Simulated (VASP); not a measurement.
Calculation: AM05 GGA, VASP's PBE PAW potentials (set 64) (plane waves; VASP).

VASP ran on this input.

### INCAR
```
! general
SYSTEM  = NbC
PREC    = Accurate
ENCUT   = 520
LREAL   = .False.   ! projection in real space or not
LASPH   = .True.   ! aspherical one-centre terms

! electronic loop
EDIFF   = 1E-7
NELM    = 100
ALGO    = Normal   ! blocked Davidson
LMAXMIX = 4

! smearing
ISMEAR  = -5   ! tetrahedra, Bloechl

! functional
GGA     = AM   ! AM05

! ions
ISIF    = 2

! output
LWAVE   = .False.
LCHARG  = .True.
LORBIT  = 11   ! lm-projected
NEDOS   = 601   ! DOS grid
```

**POSCAR**
```
NbC
1
    0.0000000000     2.2204138512     2.2204138512
    2.2204138512     0.0000000000     2.2204138512
    2.2204138512     2.2204138512     0.0000000000
Nb C
1 1
Direct
  0.0000000000   0.0000000000   0.0000000000
  0.5000000000   0.5000000000   0.5000000000
```

### KPOINTS
```
K-points
0
gamma
16 16 16
0 0 0
```

POTCAR, in this order: Nb_sv C (PBE.64 set). Program: vasp_std.

The resulting files:

File OSZICAR:
```
       N       E                     dE             d eps       ncg     rms          rms(c)
DAV:   1     0.147145817863E+03    0.14715E+03   -0.92629E+03  3488   0.142E+03
DAV:   2    -0.152796153091E+02   -0.16243E+03   -0.15556E+03  3972   0.493E+02
DAV:   3    -0.243149361096E+02   -0.90353E+01   -0.87014E+01  5068   0.940E+01
DAV:   4    -0.248607469203E+02   -0.54581E+00   -0.54190E+00  5132   0.230E+01
DAV:   5    -0.248927460866E+02   -0.31999E-01   -0.31936E-01  5576   0.431E+00    0.131E+01
DAV:   6    -0.215226421727E+02    0.33701E+01   -0.17002E+01  5368   0.371E+01    0.392E+00
DAV:   7    -0.214194423045E+02    0.10320E+00   -0.61139E-01  4636   0.833E+00    0.235E+00
DAV:   8    -0.214099760766E+02    0.94662E-02   -0.11393E-01  4216   0.351E+00    0.471E-01
DAV:   9    -0.214087771995E+02    0.11989E-02   -0.20299E-02  5248   0.104E+00    0.287E-01
DAV:  10    -0.214088652810E+02   -0.88082E-04   -0.11886E-03  4728   0.459E-01    0.820E-02
DAV:  11    -0.214087794192E+02    0.85862E-04   -0.39643E-04  4472   0.150E-01    0.255E-02
DAV:  12    -0.214087863676E+02   -0.69484E-05   -0.25868E-05  4976   0.702E-02    0.496E-03
DAV:  13    -0.214087843428E+02    0.20248E-05   -0.10562E-06  4880   0.993E-03    0.345E-03
DAV:  14    -0.214087833596E+02    0.98320E-06   -0.74674E-07  4904   0.947E-03    0.127E-03
DAV:  15    -0.214087838516E+02   -0.49201E-06   -0.96486E-08  2368   0.266E-03    0.163E-04
DAV:  16    -0.214087839233E+02   -0.71647E-07   -0.14099E-08  2184   0.168E-03
   1 F= -.21408784E+02 E0= -.21408784E+02  d E =0.000000E+00
```

File OUTCAR:
```
------------------------ aborting loop because EDIFF is reached ----------------------------------------
  FORCE on cell =-STRESS in cart. coord.  units (eV):
  Direction    XX          YY          ZZ          XY          YZ          ZX
  --------------------------------------------------------------------------------------
  Total       -0.0104628     -0.0104628     -0.0104628     -0.0000000      0.0000000      0.0000000
  in kB       -0.7656429     -0.7656429     -0.7656429     -0.0000000      0.0000000      0.0000000
  external PRESSURE =      -0.7656429 kB  Pullay stress =       0.0000000 kB
  volume of cell :       21.89
      direct lattice vectors                 reciprocal lattice vectors
     0.000000000  2.220413851  2.220413851    -0.225183247  0.225183247  0.225183247
     2.220413851  0.000000000  2.220413851     0.225183247 -0.225183247  0.225183247
     2.220413851  2.220413851  0.000000000     0.225183247  0.225183247 -0.225183247
  FREE ENERGIE OF THE ION-ELECTRON SYSTEM (eV)
  ---------------------------------------------------
  free  energy   TOTEN  =       -21.4087839233 eV

  energy  without entropy=      -21.4087839233  energy(sigma->0) =      -21.40878392

 total charge

# of ion       s       p       d       tot
------------------------------------------
    1        2.171   6.091   2.414  10.675
    2        0.875   1.534   0.000   2.409
--------------------------------------------------
tot          3.046   7.625   2.414  13.084
```
(Selected blocks of OUTCAR.)

For a metal the tetrahedron method with Blöchl corrections gives inexact stress and forces.

The compound is NbC in the rock salt structure. It was relaxed first. The electron count is odd and the run is not spin-polarised, which forces a metal.
